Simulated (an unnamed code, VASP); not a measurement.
## MgSe in two plane-wave programs

One calculation is typed for both programs; each brings its own data sets. How far apart do they land? The cell is generated by rule, not measured, and may not be a known phase. The structure shown is the end of the unnamed-code relaxation below.

Program: the unnamed code. Level of theory: plane waves, with VASP 6.6.1 beside it; LDA. Results are calculated unless marked as measured.

The structure was built from a prototype and need not be the compound's stable phase.

### 1. The structure

Symmetry: I-4m2, No. 119, tetragonal system. The conventional cell has a = 4.200 Å, b = 4.200 Å, c = 5.769 Å, α = 90.00°, β = 90.00°, γ = 90.00°. Nearest to Mg lie 4 Se at 2.55 Å. Nearest to Se lie 4 Mg at 2.55 Å. Farther neighbours and most contacts between anions are not listed.

### 2. The unnamed code: relaxation, LDA

The unnamed code runs on its default PAW (the set named soft_2) files.

This run makes the geometry at which the two programs are then compared.

input.yaml reads:

```yaml
crystal:
  lattice:
    - [4.2, 0.0, 0.0]
    - [0.0, 4.2, 0.0]
    - [0.0, 0.0, 6.0422121266]
  atoms:
    - { symbol: Mg, position: [0.0, 0.0, 0.0] }
    - { symbol: Se, position: [0.5, 0.0, 0.25] }
    - { symbol: Mg, position: [0.5, 0.5, 0.5] }
    - { symbol: Se, position: [0.0, 0.5, 0.75] }
kpoints:
  mp_grid: { grid: [6, 6, 4] }
scf:
  occupations: { method: fixed }
  max_iter: 120
hamiltonian:
  xc: lda
output: {}
relax:
  f_tol: 0.01
  max_steps: 40
  cell: { fix: [a, b, angles] }
```

On the command line:

```bash
$ dft run input.yaml --threads 4 --pin off --max-ram 10240MiB --backend cpu --events-out ev --progress --plain --runs-dir out
```

Numbers of over 12 decimals in the logs are rounded to 6 here.

Output:

```text
Engine: dft, aarch64-unknown-linux-gnu
Pseudopotentials: kind: paw
Pseudopotential: Mg, paw, valence charge 10, recommended cutoff 420 eV (normal), Mg.paw
Pseudopotential: Se, paw, valence charge 16, recommended cutoff 420 eV (normal), Se.paw
Functional definition: SPW92
  exchange = slater_x
  correlation = pw_c
Crystal: 4 atoms, lattice volume = 106.585 Å³
Basis set: ecut = 420 eV, 2073 PW (Γ)
Bands: 32, of which v1, the nominal top of the filled ones, is band 26 counted from 1 (25 counted from 0)
Symmetry: 16 space group operations
Space group: I-4m2 (ITA 119), of the structure as read, at distance tolerance 4.7e-5 Å
k-points: 30 of 144 (time reversal used)
Non-local potential: Mg, projectors of the file, l = 0: 3, l = 1: 2, l = 2: 1
Non-local potential: Se, projectors of the file, l = 0: 2, l = 1: 2, l = 2: 3, l = 3: 1
PAW form: soft (Blöchl's): semilocal exchange-correlation on the pseudo side does not see the compensation charge
PAW frozen core: Mg, regenerated for the run's functional, and the local potential with it (the file was generated under x = pbe(κ = 0.804, μ = 0.219515), c = pbe(β = 0.066725))
PAW frozen core: Se, regenerated for the run's functional, and the local potential with it (the file was generated under x = pbe(κ = 0.804, μ = 0.219515), c = pbe(β = 0.066725))
PAW one-centre angular grid: Mg, 110 points (default); XC on 64 Gauss nodes
PAW one-centre angular grid: Se, 590 points (default); XC on 64 Gauss nodes
Initial density: superposition of atomic densities (neutral atoms: chi_scale 0, normalization atom), corrected by the library's trained network
Initial wavefunctions: pseudopotential atomic-orbital guess
Functional: x = slater, c = lda
SCF iter   1: F=—  HF=-14574.639704 eV  |F-HF|=—  |Δ(HF+E_count)|=         —  Δρ=5.30e-3  dr2=1.27e-2  ethr=1.77e-3  ⟨swp⟩=5.0  Hψ=3556  notcnv=0  defer=119
preconditioner: auto → Resta (q_TF=auto, 2.421 Å⁻¹)  ε∞=3.1  [insulator: Δε(μ)=2.296 eV  Ē_g=9.857 eV  n_scr=28 (ndim 8)  ℏωp=14.4 eV  f_vac=0.125  ε∞_Penn≈3.1]
SCF iter   2: F=—  HF=-14574.631617 eV  |F-HF|=—  |Δ(HF+E_count)|=   8.09e-3  Δρ=2.43e-3  dr2=3.56e-3  ethr=2.44e-5  ⟨swp⟩=2.0  Hψ=2040  notcnv=0  defer=120
SCF iter   3: F=—  HF=-14574.630729 eV  |F-HF|=—  |Δ(HF+E_count)|=   8.88e-4  Δρ=6.27e-4  dr2=3.72e-4  ethr=6.84e-6  ⟨swp⟩=2.0  Hψ=1597  notcnv=0  defer=90
automatic band count: iteration 3 solves 31 bands in place of 32: the levels show a gap, and the empty bands left out lie too high to hold charge; the band table lists the bands solved (type scf.n_extra_bands for more)
SCF iter   4: F=—  HF=-14574.630706 eV  |F-HF|=—  |Δ(HF+E_count)|=   2.29e-5  Δρ=8.35e-5  dr2=7.75e-6  ethr=7.15e-7  ⟨swp⟩=2.0  Hψ=1081  notcnv=0  defer=79
SCF iter   5: F=—  HF=-14574.630698 eV  |F-HF|=—  |Δ(HF+E_count)|=   7.99e-6  Δρ=3.96e-5  dr2=1.38e-6  ethr=1.49e-8  ⟨swp⟩=2.0  Hψ=1623  notcnv=0  defer=28
SCF iter   6: F=-14574.630700 eV  HF=-14574.630700 eV  |F-HF|=3.86e-8  |Δ(HF+E_count)|=   1.27e-6  Δρ=5.88e-6  dr2=6.61e-8  ethr=1.92e-10  ⟨swp⟩=3.0  Hψ=3542  notcnv=0
SCF 1 converged in 6 iterations: F = -14574.630700 eV  dr2 = 6.61e-8
  greatest PAW one-centre occupation: 1.000 electrons in one spin orbital (limit 2), on the Mg atom at site 2 (counted from 0), in its partial waves of l = 0
relax step   1: F+E_penalty+E_count = -14574.63069975 eV  Δ(F+E_penalty+E_count) = +0.000e0 eV  max|allowed force component| = 1.475e-17 eV/Å  Δτ_max = 0.0000 Å  P = -2.368 GPa  Ω = 106.585 Å³  fix = [a, b, alpha, beta, gamma]  reactions: a -2.245, b -2.245 GPa  (6 SCF iters, dr2 threshold 1.00e-7 eV, accepted)
[...]
relax step   2: F+E_penalty+E_count = -14574.66807153 eV  Δ(F+E_penalty+E_count) = -3.737e-2 eV  max|allowed force component| = 9.888e-17 eV/Å  Δτ_max = 0.0000 Å  P = -0.851 GPa  Ω = 102.974 Å³  energy of the carried Pulay correction = +3.463e-4 eV  fix = [a, b, alpha, beta, gamma]  reactions: a -0.948, b -0.948 GPa  (6 SCF iters, dr2 threshold 4.00e-7 eV, accepted)
[...]
relax step   3: F+E_penalty+E_count = -14574.67063507 eV  Δ(F+E_penalty+E_count) = -2.564e-3 eV  max|allowed force component| = 9.758e-17 eV/Å  Δτ_max = 0.0000 Å  P = -0.289 GPa  Ω = 101.759 Å³  energy of the carried Pulay correction = +4.655e-4 eV  fix = [a, b, alpha, beta, gamma]  reactions: a -0.441, b -0.441 GPa  (5 SCF iters, dr2 threshold 4.00e-7 eV, accepted)
[...]
relax step   4: F+E_penalty+E_count = -14574.67019359 eV  Δ(F+E_penalty+E_count) = +4.415e-4 eV  max|allowed force component| = 1.012e-16 eV/Å  Δτ_max = 0.0000 Å  P = -0.290 GPa  Ω = 101.759 Å³  fix = [a, b, alpha, beta, gamma]  reactions: a -0.442, b -0.442 GPa  stress off target by 1.29e-2 GPa on what of the cell is left free  SCF on the basis re-selected at this cell (its energy is not comparable with the rows above)  (6 SCF iters)
basis re-selected at this cell: Δ(F+E_penalty+E_count) = +4.415e-4 eV, ΔP = -0.001 GPa vs the last step (what re-selecting the basis moved, of the pressure what is left beyond the Pulay correction that the steps carried, after the strain that the cell walked since its last selection, with what the two solves' SCF thresholds leave and, on support functions, any second-order correction that the steps lacked; it is no measure of the basis error at this ecutwfc). The dense FFT grid was sized anew with the basis: this SCF ran on 30×30×40 points, the steps before it on 30×30×45, so part of this shift can come from that change (see relax.cell in the input reference). [rest of the remark cut]
SCF converged after 6 iterations
Free energy (F): -14574.670194 eV
Harris-Foulkes:  -14574.670194 eV  (|F-HF|=3.64e-12)
Internal energy: -14574.670194 eV  (E = F + TS)
E sigma→0 (E₀):  -14574.670194 eV
Fermi energy:    4.275808 eV
--- Per-component energies (eV) ---
  E_band       = -1544.523329
  E_kinetic    = 394.294250
  E_local      = -8750.186114  (includes V_loc(G=0)·N_el)
  E_nonlocal   = -987.781083
  E_hartree    = 3850.624937
  E_xc         = -266.812489
  E_vxc        = -274.528618  (∫ρ·V_xc dr)
  E_paw        = -4195.069967  (= ΣΔE_a)
  E_vpaw       = 372.429699  (= ΣTr[D̂ρ^β])
  E_aug_tail   = -0.001203  (compensation charges beyond the density's cutoff)
  E_ewald      = -4624.474208
  E_core_change = 4.735683  (= ΣΔE_core)
  E_smearing   = -0.000000  (= −TS)
  E_closure    = 0.000000  (closes the sum)
  Σ components = -14574.670194   (vs F -14574.670194, Δ=0.00e0)
--- Forces (eV/Å), atoms counted from 1 ---
  atom   1  Mg    -0.00000000     0.00000000    -0.00000000
  atom   2  Se     0.00000000    -0.00000000     0.00000000
  atom   3  Mg    -0.00000000     0.00000000    -0.00000000
  atom   4  Se     0.00000000     0.00000000     0.00000000
  max |Σ_I F_I| component: 3.18e-16 eV/Å
--- Stress (GPa, compression-positive) ---
       -0.441646       0.000000       0.000000
        0.000000      -0.441646       0.000000
        0.000000      -0.000000       0.012927
  P = ⅓ Tr σ = -0.2901 GPa (-2.901 kbar)
--- Relaxed structure (3 steps of the walk, 3 accepted, 1 SCFs on fresh bases) ---
  F+E_penalty+E_count = -14574.67019359 eV   max|allowed force component| = 1.012e-16 eV/Å   (the final SCF, on the basis selected at the relaxed cell)
  cell:  # Å, volume = 101.7586 Å³
    - [4.2, 0.0, 0]
    - [0.0, 4.2, 0]
    - [0, 0, 5.768628]
  atoms:
    - { symbol: Mg, position: [0, 0, 0] }
    - { symbol: Se, position: [0.5, 0, 0.25] }
    - { symbol: Mg, position: [0.5, 0.5, 0.5] }
    - { symbol: Se, position: [0, 0.5, 0.75] }
```

Wall time 5.8 s (4 threads of Arm Neoverse V2, shared host); peak memory 0.45 GiB.

### 3. VASP: single point, LDA

The same cell, functional (in two slightly different forms) and mesh now go to VASP, with its own data sets.

Lines of VASP's logs that name or quote its potential files are left out.

INCAR reads:

```
SYSTEM = MgSe
PREC = Accurate
ENCUT = 600
EDIFF = 1E-06
NELM = 120
ISMEAR = 0
SIGMA = 0.01
LREAL = .FALSE.
ALGO = Normal
GGA = CA
NBANDS = 14
LORBIT = 11
LWAVE = .FALSE.
LCHARG = .FALSE.
ISIF = 2
LASPH = .TRUE.
GGA_COMPAT = .FALSE.
EFERMI = MIDGAP
```

POSCAR reads:

```
MgSe
1.0
    4.2000000000      0.0000000000      0.0000000000
    0.0000000000      4.2000000000      0.0000000000
    0.0000000000      0.0000000000      5.7686284081
Mg Se
2 2
Direct
    0.0000000000      0.0000000000      0.0000000000
    0.5000000000      0.5000000000      0.5000000000
    0.5000000000      0.0000000000      0.2500000000
    0.0000000000      0.5000000000      0.7500000000
```

KPOINTS reads:

```
Automatic mesh
0
Gamma
6 6 4
0 0 0
```

Potentials, in the order of the species: Mg and Se (LDA family, release 64).

On the command line:

```bash
$ mpirun -np 1 vasp_std
```

Output:

```text
[banner, memory and clock lines left out]
running    1 mpi-ranks, on    1 nodes
 distrk:  each k-point on    1 cores,    1 groups
 distr:  one band on    1 cores,    1 groups

 POSCAR found type information on POSCAR MgSe
 POSCAR found :  2 types and       4 ions
 LDA part: xc-table for (Slater(with rela. corr.)+CA(PZ))
 , standard interpolation
 POSCAR, INCAR and KPOINTS ok, starting setup
 FFT: planning ... GRIDC
 FFT: planning ... GRID_SOFT
 FFT: planning ... GRID
 WAVECAR not read
 entering main loop
       N       E                     dE             d eps       ncg     rms          rms(c)
DAV:   1     0.678586047628E+02    0.67859E+02   -0.64450E+03   848   0.101E+03
DAV:   2    -0.112690015069E+02   -0.79128E+02   -0.73259E+02  1188   0.146E+02
DAV:   3    -0.176708071888E+02   -0.64018E+01   -0.63751E+01  1098   0.464E+01
DAV:   4    -0.177474548173E+02   -0.76648E-01   -0.76632E-01   978   0.607E+00
DAV:   5    -0.177481580940E+02   -0.70328E-03   -0.70322E-03  1098   0.592E-01    0.434E+00
DAV:   6    -0.170445744152E+02    0.70358E+00   -0.10447E+00   876   0.464E+00    0.263E+00
DAV:   7    -0.169418424632E+02    0.10273E+00   -0.33839E-01  1002   0.265E+00    0.134E+00
DAV:   8    -0.169370104831E+02    0.48320E-02   -0.14025E-02   918   0.656E-01    0.323E-01
DAV:   9    -0.169367274755E+02    0.28301E-03   -0.40526E-04  1122   0.116E-01    0.182E-01
DAV:  10    -0.169367393708E+02   -0.11895E-04   -0.39718E-04   966   0.901E-02    0.285E-02
DAV:  11    -0.169367377128E+02    0.16581E-05   -0.94316E-06   996   0.176E-02    0.235E-02
DAV:  12    -0.169367371303E+02    0.58248E-06   -0.40239E-06   930   0.979E-03
   1 F= -.16936737E+02 E0= -.16936737E+02  d E =0.000000E+00
```

From OUTCAR (step 3):

```text
ion  position               nearest neighbor table
   1  0.000  0.000  0.000-   3 2.55   4 2.55   4 2.55   3 2.55
   2  0.500  0.500  0.500-   3 2.55   4 2.55   3 2.55   4 2.55
   3  0.500  0.000  0.250-   1 2.55   2 2.55   2 2.55   1 2.55
   4  0.000  0.500  0.750-   1 2.55   2 2.55   1 2.55   2 2.55

  LATTYP: Found a simple tetragonal cell.
 ALAT       =     4.2000000000
 C/A-ratio  =     1.3734829543

 Subroutine GETGRP returns: Found  8 space group operations
 (whereof  8 operations were pure point group operations)

The static configuration has the point symmetry D_2d.

 Found     30 irreducible k-points:

   k-points           NKPTS =     30   k-points in BZ     NKDIM =     30   number of bands    NBANDS=     14

   dimension x,y,z NGX =    36 NGY =   36 NGZ =   48
   dimension x,y,z NGXF=    72 NGYF=   72 NGZF=   96

   ENCUT  =  600.0 eV  44.10 Ry    6.64 a.u.   8.39  8.39 11.52*2*pi/ulx,y,z

   NELECT =      16.0000    total number of electrons

 k-points in reciprocal lattice and weights: Automatic mesh
   0.00000000  0.00000000  0.00000000       0.007
   0.16666667  0.00000000  0.00000000       0.028
   0.33333333  0.00000000  0.00000000       0.028
   0.50000000  0.00000000  0.00000000       0.014
   0.16666667  0.16666667  0.00000000       0.028
   0.33333333  0.16666667  0.00000000       0.056
   0.50000000  0.16666667  0.00000000       0.028
   0.33333333  0.33333333  0.00000000       0.028
   0.50000000  0.33333333  0.00000000       0.028
[...]
0.50000000  0.33333333  0.50000000       0.028
   0.50000000  0.50000000  0.50000000       0.007

 average (electrostatic) potential at core
       1 -39.3440       2 -39.3440       3 -61.5920       4 -61.5920

 E-fermi :   2.0666

 k-point     1 :       0.0000    0.0000    0.0000
  band No.  band energies     occupation
    ...
      4      -0.4932      2.00000
      5      -0.4932      2.00000
      6       0.7468      2.00000
      7       0.7468      2.00000
      8       0.8228      2.00000
      9       3.3103      0.00000
     10       3.9642      0.00000
     11       5.3944      0.00000
     12       7.8369      0.00000
     13       7.8369      0.00000
    ...

 k-point     2 :       0.1667    0.0000    0.0000
  band No.  band energies     occupation
    ...
      4      -0.9787      2.00000
      5      -0.3823      2.00000
      6      -0.1088      2.00000
      7       0.6120      2.00000
      8       0.7148      2.00000
      9       4.2169      0.00000
     10       4.4512      0.00000
     11       6.1400      0.00000
     12       7.5889      0.00000
     13       7.9936      0.00000
    ...

 k-point     3 :       0.3333    0.0000    0.0000
  band No.  band energies     occupation
    ...
      4      -1.3514      2.00000
      5      -1.2535      2.00000
      6      -0.0865      2.00000
      7       0.0256      2.00000
      8       0.5757      2.00000
      9       5.2429      0.00000
     10       5.5272      0.00000
     11       7.3344      0.00000
     12       7.5389      0.00000
     13       7.9745      0.00000
    ...

  Total       -0.3695375     -0.3695375     -0.0882856      0.0000000      0.0000000      0.0000000
  in kB       -5.8183251     -5.8183251     -1.3900459      0.0000000      0.0000000      0.0000000
  external PRESSURE =      -4.3422320 kB  Pullay stress =       0.0000000 kB

  energy-cutoff  :      600.00
  volume of cell :      101.76
      direct lattice vectors                 reciprocal lattice vectors
     4.200000000  0.000000000  0.000000000     0.238095238  0.000000000  0.000000000
     0.000000000  4.200000000  0.000000000     0.000000000  0.238095238  0.000000000
     0.000000000  0.000000000  5.768628408     0.000000000  0.000000000  0.173351433

 POSITION                                       TOTAL-FORCE (eV/Angst)
 -----------------------------------------------------------------------------------
      0.00000      0.00000      0.00000        -0.000000     -0.000000     -0.000000
      2.10000      2.10000      2.88431         0.000000     -0.000000      0.000000
      2.10000      0.00000      1.44216        -0.000000      0.000000      0.000000
      0.00000      2.10000      4.32647        -0.000000      0.000000      0.000000
 -----------------------------------------------------------------------------------
    total drift:                                0.000000     -0.000000      0.000000

  FREE ENERGIE OF THE ION-ELECTRON SYSTEM (eV)
  ---------------------------------------------------
  free  energy   TOTEN  =       -16.9367371303 eV

  energy  without entropy=      -16.9367371303  energy(sigma->0) =      -16.93673713

 total charge
# of ion       s       p       d       tot
------------------------------------------
    1        0.178   0.150   0.034   0.362
    2        0.178   0.150   0.034   0.362
    3        1.434   2.515   0.009   3.958
    4        1.434   2.515   0.009   3.958
--------------------------------------------------
tot          3.224   5.330   0.086   8.639

[... 3 further parts left out ...]
```

The run ends at a pressure of -0.43 GPa.

### 4. Differences

Known differences besides the potentials themselves: the two LDA forms differ slightly; fixed occupations in the unnamed code, narrow Gaussian smearing in VASP; the data sets hold 52 valence electrons in the unnamed code (on its default PAW (the set named soft_2) files) and 16 in VASP; the cutoff is 420 eV in the unnamed code and 600 eV in VASP; VASP's log shows a relativistic correction to its local exchange, the unnamed code's none; the unnamed code's pressure holds a Pulay correction, VASP's none. Total energies have different zeros and are not compared.

Both answers:

```
              quantity  unnamed  VASP  difference
        pressure (GPa)   -0.29  -0.43       +0.14
gap on the k mesh (eV)   2.469  2.487      -0.019
```

A gap on the mesh is an upper bound, since the band edges may lie between its points.

### 5. What came out

```json
{
 "difference in gap on the k mesh (single point, LDA)": "-0.019 eV"
}
```

In words: The difference in gap on the k mesh is -0.019 eV (single point, LDA), within the 0.08 eV picked in this series as the mark of a large difference. The data sets hold unlike numbers of valence electrons (52 in the unnamed code and 16 in VASP), so part of the differences may come from the potentials. Such differences can come from data sets, numerical settings and the points named under the comparisons, not from the functional's error against experiment.

[Lines on the potential files, build, host, timing and source positions are cut from VASP's logs without a mark.]

[Logs are printed without paths, hosts, clocks, repeated set-up lines and the standing remarks that a program may print on its own settings, such as how far it seeks lower states.]

[Hosts, paths, dates, database ids (printed as entryN), source tags and the programs' standing remarks are cut or masked in the printed files.]

[VASP runs that did not converge can be left out without a line of their own.]
